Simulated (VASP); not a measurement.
Computed with G0W0 on PBE orbitals, VASP's PBE PAW potentials (set 64) (plane waves; VASP).

A VASP calculation is set up with these files.

File KPOINTS:
```
Automatic mesh
0
Gamma
4 4 4
0 0 0
```

File POSCAR:
```
Be2C
1.0
  0.0000000000   2.1700000000   2.1700000000
  2.1700000000   0.0000000000   2.1700000000
  2.1700000000   2.1700000000   0.0000000000
Be C
2 1
Direct
  0.2500000000   0.2500000000   0.2500000000
  0.7500000000   0.7500000000   0.7500000000
  0.0000000000   0.0000000000   0.0000000000
```

### INCAR
```
SYSTEM = Be2C
PREC = Normal
ENCUT = 500
ALGO = EVGW0
LREAL = .FALSE.
LASPH = .TRUE.
ISMEAR = 0
SIGMA = 0.01
GGA = PE
LWAVE = .TRUE.
LCHARG = .FALSE.
NBANDS = 192
ENCUTGW = 180
NELMGW = 1
NOMEGA = 64
NBANDSGW = 16
LSPECTRALGW = .TRUE.
```

POTCAR, in this order: Be_sv_GW C_GW_new (PBE.64 set). Program: vasp_std. Read from the step before: W*.

Output

**OUTCAR**
```
 ion  position               nearest neighbor table
   1  0.250  0.250  0.250-   3 1.88   3 1.88   3 1.88   3 1.88
   2  0.750  0.750  0.750-   3 1.88   3 1.88   3 1.88   3 1.88
   3  0.000  0.000  0.000-   2 1.88   2 1.88   2 1.88   1 1.88   2 1.88   1 1.88   1 1.88   1 1.88
  LATTYP: Found a face centered cubic cell.
 ALAT       =     4.3400000000
 Subroutine PRICEL returns:
 Original cell was already a primitive cell.
 Subroutine GETGRP returns: Found 48 space group operations
The static configuration has the point symmetry O_h .
The dynamic configuration has the point symmetry O_h .
 Subroutine INISYM returns: Found 48 space group operations
 Subroutine IBZKPT returns following result:
 Found      8 irreducible k-points:

 Following reciprocal coordinates:
            Coordinates               Weight
  0.000000  0.000000  0.000000      1.000000
  0.250000  0.000000  0.000000      8.000000
  0.500000  0.000000  0.000000      4.000000
  0.250000  0.250000  0.000000      6.000000
  0.500000  0.250000  0.000000     24.000000
 -0.250000  0.250000  0.000000     12.000000
  0.500000  0.500000  0.000000      3.000000
 -0.250000  0.500000  0.250000      6.000000
 Subroutine IBZKPT_HF returns following result:
   k-points           NKPTS =      8   k-points in BZ     NKDIM =     64   number of bands    NBANDS=    192
   number of dos      NEDOS =    301   number of ions     NIONS =      3
   total plane-waves  NPLWV =   5832
   dimension x,y,z NGX =    18 NGY =   18 NGZ =   18
   dimension x,y,z NGXF=    36 NGYF=   36 NGZF=   36
   ions per type =               2   1
   PREC   = normal    normal or accurate (medium, high low for compatibility)
   ISTART =      1    job   : 0-new  1-cont  2-samecut
   ICHARG =      0    charge: 1-file 2-atom 10-const
   ISPIN  =      1    spin polarized calculation?
   LNONCOLLINEAR =      F non collinear calculations
   LSORBIT =      F    spin-orbit coupling
   INIWAV =      1    electr: 0-lowe 1-rand  2-diag
   ENCUT  =  500.0 eV  36.75 Ry    6.06 a.u.   5.60  5.60  5.60*2*pi/ulx,y,z
...
```

**OSZICAR**
```
energies w=
    0.000    0.000    1.106    0.000    2.209    0.000    3.307    0.000
    4.398    0.000    5.479    0.000    6.550    0.000    7.608    0.000
    8.654    0.000    9.685    0.000   10.702    0.000   11.705    0.000
   12.694    0.000   13.671    0.000   14.634    0.000   15.587    0.000
   16.529    0.000   17.464    0.000   18.390    0.000   19.312    0.000
   20.230    0.000   21.147    0.000   22.064    0.000   22.983    0.000
   23.907    0.000   24.839    0.000   25.780    0.000   26.733    0.000
   27.701    0.000   28.688    0.000   29.697    0.000   30.731    0.000
   31.794    0.000   32.892    0.000   34.028    0.000   35.209    0.000
   36.440    0.000   37.729    0.000   39.085    0.000   40.515    0.000
   42.032    0.000   43.646    0.000   45.374    0.000   47.231    0.000
   49.239    0.000   51.422    0.000   53.809    0.000   56.436    0.000
   59.349    0.000   62.600    0.000   66.262    0.000   70.421    0.000
   75.194    0.000   80.734    0.000   87.247    0.000   95.017    0.000
  104.450    0.000  116.142    0.000  131.010    0.000  150.532    0.000
  177.270    0.000  216.066    0.000  277.328    0.000  388.240    0.000
NQ=   1    0.0000    0.0000    0.0000,
 performed        192000 updates of chi_q(r,r)
NQ=   2    0.2500    0.0000    0.0000,
 performed        605000 updates of chi_q(r,r)
NQ=   3    0.5000    0.0000    0.0000,
 performed        907000 updates of chi_q(r,r)
NQ=   4    0.2500    0.2500    0.0000,
 performed       1277000 updates of chi_q(r,r)
NQ=   5    0.5000    0.2500    0.0000,
 performed       1788000 updates of chi_q(r,r)
NQ=   6   -0.2500    0.2500    0.0000,
 performed       2238000 updates of chi_q(r,r)
NQ=   7    0.5000    0.5000    0.0000,
 performed       2516000 updates of chi_q(r,r)
NQ=   8   -0.2500    0.5000    0.2500,
 performed       2892000 updates of chi_q(r,r)
 resolving degeneracies of screened two electron integrals
```

File OUTCAR:
```


 k-point   1 :       0.0000    0.0000    0.0000
  band No.  KS-energies  QP-energies   sigma(KS)   V_xc(KS)     V^pw_x(r,r')   Z            occupation Imag(sigma)

      1     -91.8884    -101.9167     -49.1022     -35.3738     -57.4565       0.7305       2.0000       0.6566
      2     -91.8505    -101.9826     -49.0446     -35.2771     -57.3865       0.7359       2.0000       0.6528
      3      -6.8592      -8.3474     -15.3784     -13.4196     -22.1396       0.7597       2.0000       1.7040
      4       8.0499       7.3591     -15.7306     -14.8616     -17.1257       0.7949       2.0000       0.2184
      5       8.0499       7.3591     -15.7306     -14.8616     -17.1257       0.7949       2.0000       0.2184
      6       8.0499       7.3591     -15.7306     -14.8616     -17.1257       0.7949       2.0000       0.2184
      7      12.0955      12.5924     -11.1159     -11.7283      -6.5044       0.8114       0.0000      -0.2796
      8      12.0955      12.5924     -11.1159     -11.7283      -6.5044       0.8114       0.0000      -0.2796
      9      12.0955      12.5924     -11.1159     -11.7283      -6.5044       0.8114       0.0000      -0.2796
     10      14.7517      15.2141     -12.4265     -13.0181      -6.6646       0.7816       0.0000      -0.4281
     11      21.1047      21.6436     -10.1441     -10.8259      -3.4545       0.7904       0.0000      -0.7536
     12      21.1047      21.6436     -10.1441     -10.8259      -3.4545       0.7904       0.0000      -0.7536
     13      21.1047      21.6436     -10.1441     -10.8259      -3.4545       0.7904       0.0000      -0.7536
     14      24.6361      25.0872     -10.9058     -11.4618      -4.8170       0.8113       0.0000      -0.7841
     15      24.6361      25.0872     -10.9058     -11.4618      -4.8170       0.8113       0.0000      -0.7841
     16      27.3505      27.7861     -13.0436     -13.6064      -5.2915       0.7740       0.0000      -1.2603

 k-point   2 :       0.2500    0.0000    0.0000
  band No.  KS-energies  QP-energies   sigma(KS)   V_xc(KS)     V^pw_x(r,r')   Z            occupation Imag(sigma)

      1     -91.8530    -101.9641     -49.0532     -35.2921     -57.3963       0.7348       2.0000       0.6532
      2     -91.8429    -101.9426     -49.0781     -35.3345     -57.4182       0.7349       2.0000       0.6526
      3      -5.9079      -7.3172     -15.3718     -13.5079     -21.8514       0.7561       2.0000       1.5372
      4       3.2377       2.2456     -14.5429     -13.2691     -17.2629       0.7788       2.0000       0.3952
      5       6.8791       6.1261     -15.2072     -14.2575     -16.8461       0.7928       2.0000       0.2441
      6       6.8791       6.1261     -15.2072     -14.2575     -16.8461       0.7928       2.0000       0.2441
      7      13.4542      13.9819     -11.2875     -11.9414      -6.3767       0.8068       0.0000      -0.3147
      8      13.4542      13.9819     -11.2875     -11.9414      -6.3767       0.8068       0.0000      -0.3147
      9      14.1923      14.6799     -12.2743     -12.8879      -6.9560       0.7946       0.0000      -0.3653
     10      16.6002      17.2110     -12.0800     -12.8612      -6.0737       0.7819       0.0000      -0.4869
     11      19.2497      19.7847     -10.7690     -11.4411      -4.6730       0.7958       0.0000      -0.5725
     12      19.2497      19.7847     -10.7690     -11.4411      -4.6730       0.7958       0.0000      -0.5725
     13      23.2630      23.7724     -11.6227     -12.2742      -4.5130       0.7820       0.0000      -0.9202
     14      27.6478      28.2686     -12.5016     -13.3021      -4.7277       0.7755       0.0000      -1.2300
     15      31.0882      31.7796     -11.1917     -12.0644      -3.5284       0.7923       0.0000      -1.4374
     16      31.5610      32.2426     -10.8421     -11.6751      -3.7047       0.8183       0.0000      -1.4880

 k-point   3 :       0.5000    0.0000    0.0000
  band No.  KS-energies  QP-energies   sigma(KS)   V_xc(KS)     V^pw_x(r,r')   Z            occupation Imag(sigma)

      1     -91.8016    -102.0185     -49.0471     -35.2839     -57.3748       0.7423       2.0000       0.6495
      2     -91.8016    -102.0185     -49.0471     -35.2839     -57.3748       0.7423       2.0000       0.6495
      3      -4.0660      -5.3439     -15.7447     -14.0416     -21.7509       0.7504       2.0000       1.2668
      4      -0.5888      -1.8045     -14.0026     -12.4106     -18.0408       0.7637       2.0000       0.6816
      5       6.2171       5.3998     -15.1978     -14.1631     -17.1130       0.7899       2.0000       0.2714
      6       6.2171       5.3998     -15.1978     -14.1631     -17.1130       0.7899       2.0000       0.2714
      7      12.9832      13.4452     -10.7437     -11.3128      -5.9161       0.8117       0.0000      -0.3059
      8      12.9832      13.4452     -10.7437     -11.3128      -5.9161       0.8117       0.0000      -0.3059
      9      15.1067      15.5665     -12.7844     -13.3685      -7.1728       0.7872       0.0000      -0.4062
     10      17.8109      18.3498     -11.4290     -12.1193      -5.1190       0.7808       0.0000      -0.5788
     11      22.4469      23.1781     -11.9326     -12.8782      -4.6310       0.7732       0.0000      -0.8718
     12      22.4469      23.1781     -11.9326     -12.8782      -4.6310       0.7732       0.0000      -0.8718
     13      25.1977      25.7895     -13.0088     -13.7778      -5.2111       0.7696       0.0000      -1.1194
     14      26.6881      27.4745     -12.1053     -13.1239      -4.5596       0.7721       0.0000      -1.0225
     15      29.0111      29.6237     -10.8861     -11.6395      -4.2434       0.8132       0.0000      -1.1432
     16      29.0111      29.6237     -10.8861     -11.6395      -4.2434       0.8132       0.0000      -1.1432

 k-point   4 :       0.2500    0.2500    0.0000
  band No.  KS-energies  QP-energies   sigma(KS)   V_xc(KS)     V^pw_x(r,r')   Z            occupation Imag(sigma)

      1     -91.8601    -101.9373     -49.0573     -35.2990     -57.4029       0.7325       2.0000       0.6539
      2     -91.8554    -101.9220     -49.0809     -35.3413     -57.4251       0.7327       2.0000       0.6538
      3      -5.6103      -6.9910     -15.3527     -13.5241     -21.7384       0.7550       2.0000       1.4867
      4       4.9222       3.9818     -15.3845     -14.1844     -17.6822       0.7836       2.0000       0.3207
      5       4.9332       4.0653     -14.5710     -13.4694     -16.7348       0.7878       2.0000       0.3089
      6       4.9332       4.0653     -14.5710     -13.4694     -16.7348       0.7878       2.0000       0.3089
      7      12.1090      12.4430     -10.6975     -11.1107      -5.8434       0.8082       0.0000      -0.3160
      8      12.9299      13.3640     -11.5294     -12.0668      -6.6809       0.8078       0.0000      -0.3078
      9      16.4361      17.1362     -12.2462     -13.1325      -6.5427       0.7899       0.0000      -0.4277
     10      16.4361      17.1362     -12.2462     -13.1325      -6.5427       0.7899       0.0000      -0.4277
     11      19.9730      20.6204     -12.9064     -13.7446      -6.1586       0.7724       0.0000      -0.6684
     12      24.3882      25.0467     -10.6710     -11.5088      -3.4996       0.7860       0.0000      -0.9568
     13      24.3882      25.0467     -10.6710     -11.5088      -3.4996       0.7860       0.0000      -0.9568
     14      26.6153      27.0895     -10.8740     -11.4582      -4.4542       0.8117       0.0000      -1.0033
     15      27.5909      28.2150     -12.3596     -13.1614      -4.6398       0.7784       0.0000      -1.2253
     16      30.2698      30.7729     -10.8029     -11.4321      -3.3130       0.7997       0.0000      -1.4685

 k-point   5 :       0.5000    0.2500    0.0000
  band No.  KS-energies  QP-energies   sigma(KS)   V_xc(KS)     V^pw_x(r,r')   Z            occupation Imag(sigma)

      1     -91.8365    -101.9821     -49.0640     -35.3142     -57.4024       0.7379       2.0000       0.6522
      2     -91.8316    -102.0340     -49.0541     -35.2951     -57.3911       0.7415       2.0000       0.6516
      3      -3.8382      -5.0961     -15.6104     -13.9371     -21.4973       0.7518       2.0000       1.2205
      4       0.8225      -0.3099     -14.2202     -12.7484     -17.7656       0.7694       2.0000       0.5562
      5       3.6899       2.6929     -14.7470     -13.4691     -17.3552       0.7802       2.0000       0.3690
      6       4.4337       3.5241     -14.5915     -13.4323     -16.9659       0.7847       2.0000       0.3342
      7      11.7494      12.0559     -11.2765     -11.6555      -6.6332       0.8087       0.0000      -0.2937
      8      16.1510      16.6620     -11.7350     -12.3776      -6.1322       0.7952       0.0000      -0.4250
      9      16.9619      17.5956     -11.6085     -12.4076      -5.8410       0.7931       0.0000      -0.4525
     10      17.8233      18.4626     -12.5935     -13.4136      -6.3629       0.7795       0.0000      -0.5283
     11      21.6138      22.3495     -12.6807     -13.6388      -5.4482       0.7678       0.0000      -0.8119
     12      22.8998      23.6464     -11.8301     -12.7911      -4.5823       0.7770       0.0000      -0.8775
     13      25.2871      26.0017     -11.6618     -12.5805      -4.2397       0.7779       0.0000      -0.9962
     14      26.6198      27.3960     -11.8913     -12.8876      -4.4041       0.7791       0.0000      -1.0660
     15      29.1707      29.9191     -11.3039     -12.2520      -3.6163       0.7893       0.0000      -1.3514
     16      30.6509      31.3392     -11.0198     -11.8629      -4.1851       0.8163       0.0000      -1.2796

 k-point   6 :      -0.2500    0.2500    0.0000
  band No.  KS-energies  QP-energies   sigma(KS)   V_xc(KS)     V^pw_x(r,r')   Z            occupation Imag(sigma)

      1     -91.8654    -101.9220     -49.0649     -35.3142     -57.4127       0.7313       2.0000       0.6547
      2     -91.8347    -102.0015     -49.0660     -35.3163     -57.4041       0.7394       2.0000       0.6521
      3      -4.4842      -5.7897     -15.4972     -13.7622     -21.5598       0.7525       2.0000       1.3101
      4       1.5322       0.4651     -14.2672     -12.8841     -17.5661       0.7715       2.0000       0.5056
      5       3.3201       2.3030     -14.6336     -13.3282     -17.3514       0.7792       2.0000       0.3878
...
```
(Selected blocks of OUTCAR.)

The mesh is coarse and the basis finite, so the quasiparticle values are not converged. VASP warned that its frequency grid is unfit for quasiparticle energies.

The compound is Be2C in the antifluorite structure. The cell was not relaxed at this level. The k-mesh is coarse (spacing up to 0.63 per Å, 2π included), so the numbers may not be converged in it.
